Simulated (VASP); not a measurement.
Here is the system:

```yaml
crystal:
  lattice:
    - [7.71888, 0.00000, -0.06401]
    - [0.00000, 7.94991, 0.00000]
    - [-1.34381, 0.00000, 8.01557]
  atoms:
    - { symbol: Pb, position: [0.28968, 0.05167, 0.17927] }
    - { symbol: Pb, position: [0.71032, 0.55167, 0.32073] }
    - { symbol: Pb, position: [0.71032, 0.94833, 0.82073] }
    - { symbol: Pb, position: [0.28968, 0.44833, 0.67927] }
    - { symbol: I, position: [0.06795, 0.33671, 0.33718] }
    - { symbol: I, position: [0.93205, 0.83671, 0.16282] }
    - { symbol: I, position: [0.93205, 0.66329, 0.66282] }
    - { symbol: I, position: [0.06795, 0.16329, 0.83718] }
    - { symbol: I, position: [0.42284, 0.76253, 0.48692] }
    - { symbol: I, position: [0.57716, 0.26253, 0.01308] }
    - { symbol: I, position: [0.57716, 0.23747, 0.51308] }
    - { symbol: I, position: [0.42284, 0.73747, 0.98692] }
```

Method: PBEsol GGA, VASP's PBE PAW potentials (set 64) (plane waves; VASP 6.6.1). Run with 400 eV cut-off, 4×3×3 Γ-centred mesh, tetrahedra with Blöchl corrections, potentials Pb_d I.

The cores are frozen, which limits the accuracy of field gradients.

Problem. Give the principal components of the electric field gradient (V/Å²) and the asymmetry η at each nucleus.

Solution. 
| atom | Vxx | Vyy | Vzz | η |
|---|---|---|---|---|
| Pb1 | 25.1 | 4.2 | -29.2 | 0.71 |
| Pb2 | 25.1 | 4.2 | -29.2 | 0.71 |
| Pb3 | 25.1 | 4.2 | -29.2 | 0.71 |
| Pb4 | 25.1 | 4.2 | -29.2 | 0.71 |
| I5 | 212.0 | 126.5 | -338.5 | 0.25 |
| I6 | 212.0 | 126.5 | -338.5 | 0.25 |
| I7 | 212.0 | 126.5 | -338.5 | 0.25 |
| I8 | 212.0 | 126.5 | -338.5 | 0.25 |
| I9 | -128.0 | -0.9 | 129.0 | 0.98 |
| I10 | -128.0 | -0.9 | 129.0 | 0.98 |
| I11 | -128.0 | -0.9 | 129.0 | 0.98 |
| I12 | -128.0 | -0.9 | 129.0 | 0.98 |

The structure was generated: PbI2 was put into the baddeleyite type (P2_1/c), which need not be its known phase. It was relaxed first.
